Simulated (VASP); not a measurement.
# SiF₂: screened Coulomb integrals of an active space by constrained RPA, by functional

SiF₂, molecule in box, 3 atoms in the cell.

| Functional | Screened Coulomb integral, mean over all pairs of target states (eV) | Bare Coulomb integral, mean over all pairs (eV) | Screened exchange between different states, mean (eV) | Bare exchange between different states, mean (eV) | Time (s) |
|---|---|---|---|---|---|
| PBE | 8.24 | 9.73 | 1.09 | 1.62 | 82 |
| LDA | 8.27 | 9.78 | 1.09 | 1.63 | 54 |
| r2SCAN | 8.48 | 9.88 | 1.17 | 1.69 | 256 |
| PBE0 | 8.41 | 9.66 | 1.17 | 1.64 | 184 |

## Input of the first row

INCAR.step1:
```
SYSTEM = SiF2
ALGO     = Normal         ! electronic algorithm
EDIFF    = 1E-7           ! SCF threshold, eV
ENCUT    = 490            ! plane-wave cutoff, eV
GGA      = PE             ! functional
ISMEAR   = -1             ! smearing method
LASPH    = .TRUE.         ! aspherical terms in the spheres
LCHARG   = .FALSE.        ! write CHGCAR
LWAVE    = .TRUE.         ! write WAVECAR
NELM     = 150            ! most SCF steps
PREC     = Accurate       ! precision mode
SIGMA    = 0.02           ! smearing width, eV
```

INCAR.step2, as INCAR.step1 but for:
```
- NELM = 150
+ LOPTICS = .TRUE.
+ NBANDS = 339
+ NELM = 40
+ NELMIN = 12
```

INCAR.step3:
```
SYSTEM = SiF2
ALGO     = CRPA           ! electronic algorithm
ENCUT    = 490            ! plane-wave cutoff, eV
ENCUTGW  = 80             ! cutoff of the response function
GGA      = PE             ! functional
ISMEAR   = -1             ! smearing method
LASPH    = .TRUE.         ! aspherical terms in the spheres
LCHARG   = .FALSE.        ! write CHGCAR
LOCALIZED_BASIS= BLOCH        
LWAVE    = .FALSE.        ! write WAVECAR
NBANDS   = 344            ! bands
NCRPA_BANDS= 9 10         
NTARGET_STATES= 9 10         
PREC     = Accurate       ! precision mode
PRECFOCK = Fast         
SIGMA    = 0.02           ! smearing width, eV
```

KPOINTS:
```
k-points
0
Gamma
  1 1 1
```

POSCAR:
```
SiF2
1.0
   10.0200000000      0.0000000000      0.0000000000
    0.0000000000     11.4500000000      0.0000000000
    0.0000000000      0.0000000000      9.5600000000
F Si
2 1
Direct
    0.5248952100      0.6068646300      0.5292625500
    0.5510728600      0.3931353700      0.5158002100
    0.4489271400      0.4939214000      0.4707374500
```

Commands (each step's output is kept before the next begins):
```
cat potpaw_PBE.64/F_GW/POTCAR potpaw_PBE.64/Si_GW/POTCAR > POTCAR
cp INCAR.step1 INCAR
mpirun -np 8 vasp_std > vasp.out
cp INCAR.step2 INCAR
mpirun -np 8 vasp_std > vasp.out
cp INCAR.step3 INCAR
mpirun -np 8 vasp_std > vasp.out
```

Changes of the last row against the first:
```
(all steps)
+ LHFCALC = True
+ AEXX = 0.25
```

VASP 6.6.1 took 82 s on 8 cores (Intel Xeon Platinum 8375C @ 2.90GHz (Ice Lake)), a shared host.
